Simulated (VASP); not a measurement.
# La4Mg8N in VASP: further runs

La4Mg8N is run at these levels: PBEsol; tasks: single point.

Everything below comes from runs of VASP 6.6.1. Logs are shortened: lines on timing, memory, paths and dates and some standing lists are left out, and cuts for length are marked.

## (1) The cell of the first run

The cell holds a slab with vacuum, 13 atoms: a = 6.139 Å, b = 6.139 Å, c = 27.145 Å, α = 90.00°, β = 90.00°, γ = 120.00°.

## (2) Single point, PBEsol

File INCAR:

```
SYSTEM = La4Mg8N
ALGO     = Normal         ! electronic algorithm
DIPOL    = 0.5 0.5 0.466
EDIFF    = 1E-6           ! SCF threshold, eV
ENCUT    = 520            ! plane-wave cutoff, eV
GGA      = PS             ! functional
IDIPOL   = 3            
ISIF     = 2              ! what is computed and relaxed
ISMEAR   = 0              ! smearing method
LASPH    = .TRUE.         ! aspherical terms in the spheres
LCHARG   = .FALSE.        ! write CHGCAR
LDIPOL   = .TRUE.       
LREAL    = .FALSE.        ! projectors in reciprocal space
LWAVE    = .FALSE.        ! write WAVECAR
NBANDS   = 44             ! bands
NELM     = 60             ! most SCF steps
PREC     = Accurate       ! precision mode
SIGMA    = 0.1            ! smearing width, eV
```

File KPOINTS:

```
k-points
0
G
  6 6 1
  0 0 0
```

File POSCAR:

```
La4Mg8N
1.0
    6.1390698644      0.0000000000      0.0000000000
   -3.0695349322      5.3165904582      0.0000000000
    0.0000000000      0.0000000000     27.1453605259
Mg La N
8 4 1
Direct
    0.8333333333      0.1666666667      0.3131290148
    0.8333333333      0.6666666667      0.3131290148
    0.3333333333      0.1666666666      0.3131290148
    0.6666666667      0.3333333334      0.4054565702
    0.4992379591      0.5007620409      0.4987278677
    0.4992379591     -0.0015240818      0.4987278677
    0.0015240818      0.5007620409      0.4987278677
    0.3333333333      0.6666666667      0.5945432824
    0.3333333333      0.6666666667      0.3823746814
    0.0000000000      0.0000000000      0.4285384591
    0.0000000000      0.0000000000      0.5675278382
    0.6666666667      0.3333333334      0.6051744959
    0.6666666667      0.8333333334      0.6397553021
```

Potentials or basis: VASP PAW PBE potentials, release 64 (Mg, La, N).

Started as:

```console
> cat potpaw_PBE.64/Mg/POTCAR potpaw_PBE.64/La/POTCAR potpaw_PBE.64/N/POTCAR > POTCAR
> mpirun -np 1 vasp_std > vasp.out
```

OUTCAR:

```text
SYSTEM = La4Mg8N
   EDIFF = 1E-6
   ENCUT = 520
   GGA = PS
   ISIF = 2
   ISMEAR = 0
   LASPH = .TRUE.
   LREAL = .FALSE.
   NELM = 60
   PREC = Accurate

 ion  position               nearest neighbor table
   1  0.833  0.167  0.313-   3 3.07   2 3.07   2 3.07   3 3.07   4 3.07   9 3.60   9 3.60  10 3.60

   2  0.833  0.667  0.313-   3 3.07   1 3.07   1 3.07   3 3.07   4 3.07   9 3.60   9 3.60  10 3.60

   3  0.333  0.167  0.313-   1 3.07   2 3.07   1 3.07   2 3.07   4 3.07   9 3.60   9 3.60  10 3.60

   4  0.667  0.333  0.405-   1 3.07   2 3.07   3 3.07   7 3.10   5 3.10   6 3.10   9 3.60  10 3.60
                             9 3.60   9 3.60  10 3.60  10 3.60
   5  0.499  0.501  0.499-   7 3.06   6 3.06   7 3.08   6 3.08   4 3.10   8 3.14  12 3.39  11 3.59
                            11 3.59  10 3.61  10 3.61   9 3.62
   6  0.499  0.998  0.499-   5 3.06   7 3.06   7 3.08   5 3.08   4 3.10   8 3.14  12 3.39  11 3.59
                            11 3.59  10 3.61  10 3.61   9 3.62
   7  0.002  0.501  0.499-   5 3.06   6 3.06   5 3.08   6 3.08   4 3.10   8 3.14  12 3.39  11 3.59
                            11 3.59  10 3.61  10 3.61   9 3.62
   8  0.333  0.667  0.595-  13 2.16   7 3.14   6 3.14   5 3.14  12 3.56  12 3.56  12 3.56  11 3.62
                            11 3.62  11 3.62
   9  0.333  0.667  0.382-   4 3.60   4 3.60   4 3.60   3 3.60   2 3.60   2 3.60   1 3.60   1 3.60
                             3 3.60   7 3.62   6 3.62   5 3.62
  10  0.000  0.000  0.429-   4 3.60   4 3.60   4 3.60   3 3.60   2 3.60   1 3.60   6 3.61   6 3.61
                             5 3.61   7 3.61   7 3.61   5 3.61
  11  0.000  0.000  0.568-  13 2.64   6 3.59   6 3.59   5 3.59   7 3.59   7 3.59   5 3.59   8 3.62
                             8 3.62   8 3.62
  12  0.667  0.333  0.605-   7 3.39   5 3.39   6 3.39   8 3.56   8 3.56   8 3.56
  13  0.667  0.833  0.640-   8 2.16  11 2.64

  LATTYP: Found a hexagonal cell.
 ALAT       =     6.1390698644
 C/A-ratio  =     4.4217383293

  Lattice vectors:

 A1 = (   6.1390698644,   0.0000000000,   0.0000000000)
 A2 = (  -3.0695349322,   5.3165904582,   0.0000000000)
 A3 = (   0.0000000000,   0.0000000000,  27.1453605259)

Analysis of symmetry for initial positions (statically):
=====================================================================
 Subroutine PRICEL returns:
 Original cell was already a primitive cell.

 Routine SETGRP: Setting up the symmetry group for a
[... 146 lines left out ...]
   EFERMI_NEDOS =   21; number of points for ismear=-14 and -15
   IALGO  =     38    algorithm
   IMIX   =      4    mixing-type and parameters
     AMIX     =   0.40;   BMIX     =  1.00
     AMIX_MAG =   1.60;   BMIX_MAG =  1.00
  volume/ion in A,a.u.               =      68.15       459.92
  Fermi-wavevector in a.u.,A,eV,Ry     =   0.685334  1.295093  6.390417  0.469682
  Thomas-Fermi vector in A             =   1.765245
   LORBIT       =      0    0 simple, 1 ext, 2 COOP (PROOUT), +10 PAW based schemes
   GGA     = PS    functional components
   LHFCALC =     F    Hartree Fock is set to
   AEXX    =    0.0000 exact exchange contribution
   IVDW    =     0    specifies the selected vdW correction
   LEPSILON=     F    determine dielectric tensor
   LRPA    =     F    only Hartree local field effects (RPA)
 non-spin polarized calculation
 Gauss-broadening in eV      SIGMA  =   0.10
  energy-cutoff  :      520.00
  volume of cell :      886.00
 maximum number of plane-waves:     23933
 NGX is ok and might be reduce to    48
   NGX = 23   NGY = 23   NGZ =101

 number of electron      65.0000004 magnetization

 dipolmoment           0.000000      0.000000      0.107395 electrons x Angstroem

 Free energy of the ion-electron system (eV)
  ---------------------------------------------------
  ext. energy  EPLUGINS =         0.00000000
  ---------------------------------------------------
  free energy    TOTEN  =       -40.86751061 eV

  energy without entropy =      -40.79678250  energy(sigma->0) =      -40.83214656

 E-fermi :  -0.6681     XC(G=0):  -4.0942

 val. band max:       -0.6694951015   @ k =   0.0000   0.1667   0.0000
 cond. band min:      -0.6634019866   @ k =  -0.1667   0.3333   0.0000
 fundamental gap:      0.0060931148
 Fermi energy:        -0.6680655060

 k-point     1 :       0.0000    0.0000    0.0000
  band No.  band energies     occupation
      1     -34.0161      2.00000
      2     -33.6377      2.00000
      3     -33.5156      2.00000
      4     -33.2618      2.00000
      5     -17.8028      2.00000
      6     -17.7021      2.00000
[... 600 lines left out ...]
     43       0.5403      0.00000
     44       0.6679      0.00000

------------------------ aborting loop because EDIFF is reached ----------------------------------------

 vacuum level on the upper side and lower side of the slab       (xc-potential included)         0.135        -0.450

  FORCE on cell =-STRESS in cart. coord.  units (eV):
  Direction    XX          YY          ZZ          XY          YZ          ZX
  --------------------------------------------------------------------------------------
  -------------------------------------------------------------------------------------
  Total       -4.3627964     -5.8042462     -4.6500117      1.2483321      1.0921737      1.8917002
  in kB       -7.8894028    -10.4960287     -8.4087846      2.2574042      1.9750172      3.4208300
  external PRESSURE =      -8.9314054 kB  Pullay stress =       0.0000000 kB

 VOLUME and BASIS-vectors are now :
 -----------------------------------------------------------------------------
  energy-cutoff  :      520.00
  volume of cell :      886.00
      direct lattice vectors                 reciprocal lattice vectors
     6.139069864  0.000000000  0.000000000     0.162891126  0.094045235  0.000000000
    -3.069534932  5.316590458  0.000000000     0.000000000  0.188090470  0.000000000
     0.000000000  0.000000000 27.145360526     0.000000000  0.000000000  0.036838708

 POSITION                                       TOTAL-FORCE (eV/Angst)
 -----------------------------------------------------------------------------------
      4.60430      0.88610      8.50000        -0.060191      0.016259      0.048219
      3.06953      3.54439      8.50000        -0.016015     -0.060256      0.048219
      1.53477      0.88610      8.50000         0.062884      0.036306      0.066968
      3.06953      1.77220     11.00626        -0.027637     -0.015956     -0.004112
      1.52775      2.66235     13.53815         0.053665      0.010542     -0.188256
      0.00000      5.30849     13.53815         0.035962      0.041204     -0.188256
     -1.52775      2.66235     13.53815         0.026909      0.015536     -0.064612
     -0.00000      3.54439     16.13909         0.773888      0.446805      0.715108
     -0.00000      3.54439     10.37970        -0.008205     -0.004737      0.109382
      0.00000      0.00000     11.63283        -0.035349     -0.020409     -0.164741
      0.00000      0.00000     15.40575        -1.421232     -0.820549      1.523039
      3.06953      1.77220     16.42768         0.058475      0.033760      1.284979
      1.53477      4.43049     17.36639         0.556847      0.321496     -3.185936
 -----------------------------------------------------------------------------------
    total drift:                               -0.000698     -0.000404      0.001366

  FREE ENERGIE OF THE ION-ELECTRON SYSTEM (eV)
  ---------------------------------------------------
  free  energy   TOTEN  =       -40.8675106105 eV

  energy  without entropy=      -40.7967824998  energy(sigma->0) =      -40.83214656

 vacuum level on the upper side and lower side of the slab         3.624         3.025
```

OSZICAR:

```text
N       E                     dE             d eps       ncg     rms          rms(c)
DAV:   1     0.824631081292E+03    0.82463E+03   -0.19705E+04  1160   0.120E+03
DAV:   2     0.316430656182E+03   -0.50820E+03   -0.48553E+03  1436   0.294E+02
DAV:   3     0.193841965659E+02   -0.29705E+03   -0.29303E+03  1832   0.208E+02
[... 24 lines left out ...]
DAV:  28    -0.408674987036E+02   -0.83485E-05   -0.15848E-06  1176   0.911E-03    0.913E-04
DAV:  29    -0.408675028926E+02   -0.41890E-05   -0.92872E-07  1024   0.864E-03    0.538E-04
DAV:  30    -0.408675058768E+02   -0.29842E-05   -0.36071E-07   888   0.613E-03    0.311E-04
DAV:  31    -0.408675098669E+02   -0.39901E-05   -0.44118E-07   912   0.647E-03    0.376E-04
DAV:  32    -0.408675106105E+02   -0.74366E-06   -0.22880E-07   800   0.557E-03
   1 F= -.40867511E+02 E0= -.40832147E+02  d E =-.707281E-01
```

stdout:

```text
POSCAR found type information on POSCAR MgLaN
 POSCAR found :  3 types and      13 ions
 scaLAPACK will be used
 -----------------------------------------------------------------------------
|                                                                             |
|                                                                             |
|     You enforced a specific xc type in the INCAR file but a different       |
|     I HOPE YOU KNOW WHAT YOU ARE DOING!                                     |
|                                                                             |
 -----------------------------------------------------------------------------

 LDA part: xc-table for (Slater+PW92), standard interpolation
 POSCAR, INCAR and KPOINTS ok, starting setup
 FFT: planning ... GRIDC
 FFT: planning ... GRID_SOFT
 FFT: planning ... GRID
 WAVECAR not read
 entering main loop
```

It took 45 min on 1 thread of Intel Xeon 8259CL, shared host; peak memory 1.2 GiB.

What came out:

```
Free energy            : -40.8675 eV
Largest force          : 3.250 eV/Å
Band gap on the k mesh : zero (an odd number of electrons rules out a gap without spin polarisation)
```

Forces on the atoms (eV/Å):
```
Mg  -0.060  0.016  0.048
Mg  -0.016 -0.060  0.048
Mg   0.063  0.036  0.067
Mg  -0.028 -0.016 -0.004
Mg   0.054  0.011 -0.188
Mg   0.036  0.041 -0.188
Mg   0.027  0.016 -0.065
Mg   0.774  0.447  0.715
La  -0.008 -0.005  0.109
La  -0.035 -0.020 -0.165
La  -1.421 -0.821  1.523
La   0.058  0.034  1.285
N    0.557  0.321 -3.186
```

Levels at points of the mesh, in eV from the Fermi level:
| k point | band 31 | band 32 | band 33 | band 34 | band 35 | band 36 |
| --- | --- | --- | --- | --- | --- | --- |
| (0.00, 0.00, 0.00) | -0.40 | -0.37 | -0.24 | -0.09 | 0.05 | 0.27 |
| (0.50, 0.00, 0.00) | -0.17 | -0.10 | -0.06 | 0.16 | 0.38 | 0.55 |
| (0.00, 0.50, 0.00) | -0.39 | -0.01 | 0.09 | 0.28 | 0.42 | 0.52 |

Caveat: the PAW data sets were made with another functional, which shifts forces and pressure a little; spin-orbit coupling is left out, which moves the levels of the heavy elements.

(Part 1 of 2 ends here.)

The gap in the log of VASP goes by the Fermi energy; the results here count the filled bands.